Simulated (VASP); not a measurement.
Method: PBEsol GGA, VASP's PBE PAW potentials (set 64) (plane waves; VASP 6.6.1).

VASP ran on this input.

INCAR:
```
! general
SYSTEM   =  CdI2
PREC     =  Accurate
ENCUT    =  500
LREAL    =  F
LASPH    =  T

! electronic loop
EDIFF    =  1E-6
NELM     =  100
ALGO     =  Normal
LMAXMIX  =  4

! smearing
ISMEAR   =  0
SIGMA    =  0.05

! functional
GGA      =  PS

! ions
IBRION   =  2
NSW      =  40
ISIF     =  3
EDIFFG   =  -0.02

! output
LWAVE    =  F
LCHARG   =  F
```

POSCAR:
```
CdI2
1
    2.1147004165    -3.6627688499     0.0000000000
    2.1147004165     3.6627688499    -0.0000000000
    0.0000000000    -0.0000000000     6.9159264484
Cd I
1 2
Direct
  1.0000000000   0.0000000000   0.0000000000
  0.3333330000   0.6666670000   0.2466475607
  0.6666670000   0.3333330000   0.7533524393
```

File KPOINTS:
```
Automatic mesh
0
Gamma
6 6 4
0 0 0
```

POTCAR, in this order: Cd I (PBE.64 set). Program: vasp_std.

The run wrote:

### OUTCAR
```
 ion  position               nearest neighbor table
   1  0.000  0.000  0.000-   2 2.98   3 2.98   3 2.98   2 2.98   3 2.98   2 2.98
   2  0.333  0.667  0.247-   1 2.98   1 2.98   1 2.98
   3  0.667  0.333  0.753-   1 2.98   1 2.98   1 2.98
  LATTYP: Found a hexagonal cell.
 ALAT       =     4.2294010805
 C/A-ratio  =     1.6352023175
 Subroutine PRICEL returns:
 Original cell was already a primitive cell.
 Subroutine GETGRP returns: Found 12 space group operations
The static configuration has the point symmetry D_3d.
The dynamic configuration has the point symmetry D_3d.
 Subroutine INISYM returns: Found 12 space group operations
 Subroutine IBZKPT returns following result:
 Found     24 irreducible k-points:

 Following reciprocal coordinates:
            Coordinates               Weight
  0.000000  0.000000  0.000000      1.000000
  0.166667 -0.000000  0.000000      6.000000
  0.333333 -0.000000  0.000000      6.000000
  0.500000  0.000000  0.000000      3.000000
  0.166667  0.166667  0.000000      6.000000
  0.333333  0.166667  0.000000     12.000000
  0.333333  0.333333  0.000000      2.000000
...
```

**OSZICAR**
```
       N       E                     dE             d eps       ncg     rms          rms(c)
DAV:   1     0.161919104119E+03    0.16192E+03   -0.11477E+04   816   0.127E+03
DAV:   2     0.221269395491E+01   -0.15971E+03   -0.15626E+03  1021   0.278E+02
DAV:   3    -0.657286289986E+01   -0.87856E+01   -0.87735E+01   922   0.669E+01
DAV:   4    -0.670664793433E+01   -0.13379E+00   -0.13377E+00  1280   0.760E+00
DAV:   5    -0.670732298234E+01   -0.67505E-03   -0.67504E-03  1034   0.477E-01    0.687E+00
DAV:   6    -0.640151078928E+01    0.30581E+00   -0.73290E-01   864   0.986E+00    0.561E+00
DAV:   7    -0.637723696385E+01    0.24274E-01   -0.22238E-01   933   0.321E+00    0.222E+00
DAV:   8    -0.637563172382E+01    0.16052E-02   -0.30386E-02   904   0.214E+00    0.396E-01
DAV:   9    -0.637538000779E+01    0.25172E-03   -0.28671E-03   965   0.649E-01    0.136E-01
DAV:  10    -0.637537176500E+01    0.82428E-05   -0.30935E-04   936   0.183E-01    0.373E-02
DAV:  11    -0.637537601966E+01   -0.42547E-05   -0.19053E-05   962   0.397E-02    0.171E-02
DAV:  12    -0.637537633695E+01   -0.31729E-06   -0.15099E-06   766   0.108E-02
   1 F= -.63753763E+01 E0= -.63753763E+01  d E =-.637538E+01
```

File OUTCAR:
```
------------------------ aborting loop because EDIFF is reached ----------------------------------------
  FORCE on cell =-STRESS in cart. coord.  units (eV):
  Direction    XX          YY          ZZ          XY          YZ          ZX
  --------------------------------------------------------------------------------------
  Total       -0.0112013     -0.0112013      0.0204978      0.0000000      0.0000000      0.0000000
  in kB       -0.1675095     -0.1675096      0.3065347      0.0000000      0.0000000      0.0000000
  external PRESSURE =      -0.0094948 kB  Pullay stress =       0.0000000 kB
  volume of cell :      107.14
      direct lattice vectors                 reciprocal lattice vectors
     2.114700416 -3.662768850  0.000000000     0.236440110 -0.136508751  0.000000000
     2.114700416  3.662768850  0.000000000     0.236440110  0.136508751  0.000000000
     0.000000000  0.000000000  6.915926448     0.000000000  0.000000000  0.144593788
  FREE ENERGIE OF THE ION-ELECTRON SYSTEM (eV)
  ---------------------------------------------------
  free  energy   TOTEN  =        -6.3753763369 eV

  energy  without entropy=       -6.3753763369  energy(sigma->0) =       -6.37537634

 reached required accuracy - stopping structural energy minimisation
```
(Selected blocks of OUTCAR.)

OUTCAR:
```
 val. band max:        1.8993831473   @ k =   0.0000   0.0000   0.5000

 cond. band min:       4.2193595444   @ k =   0.5000   0.0000   0.5000


 Fermi energy:         2.1230458850

 k-point     1 :       0.0000    0.0000    0.0000
  band No.  band energies     occupation
      1     -10.2888      2.00000
      2      -9.5781      2.00000
      3      -5.6662      2.00000
      4      -5.6662      2.00000
      5      -5.5462      2.00000
      6      -5.4550      2.00000
      7      -5.4550      2.00000
      8      -1.9021      2.00000
      9       1.5905      2.00000
     10       1.5906      2.00000
     11       1.7187      2.00000
     12       1.7678      2.00000
     13       1.7679      2.00000
     14       4.3122      0.00000
     15       6.2336      0.00000
     16       8.1608      0.00000
     17       8.1608      0.00000

 k-point     2 :       0.1667   -0.0000    0.0000
  band No.  band energies     occupation
      1     -10.1517      2.00000
      2      -9.5571      2.00000
      3      -5.6462      2.00000
      4      -5.6027      2.00000
      5      -5.5153      2.00000
      6      -5.4611      2.00000
      7      -5.4498      2.00000
      8      -1.7840      2.00000
      9       0.4036      2.00000
     10       1.0273      2.00000
     11       1.1361      2.00000
     12       1.7520      2.00000
     13       1.8793      2.00000
     14       5.1547      0.00000
     15       6.8986      0.00000
     16       7.6473      0.00000
     17       8.4821      0.00000

 k-point     3 :       0.3333   -0.0000    0.0000
  band No.  band energies     occupation
      1      -9.8349      2.00000
      2      -9.5279      2.00000
      3      -5.6261      2.00000
      4      -5.5462      2.00000
      5      -5.4608      2.00000
      6      -5.4162      2.00000
      7      -5.3810      2.00000
      8      -1.7627      2.00000
      9      -0.6751      2.00000
     10      -0.0162      2.00000
     11       0.5824      2.00000
...
```

Without a dispersion term in the relaxation, distances and binding between the weakly bound layers, chains or molecules are unreliable, and so is what depends on them. Unless said otherwise, spin-orbit coupling is left out, though it shifts the bands of the heavy elements here.

The compound is CdI2 in the 1T layered structure. It was relaxed first.
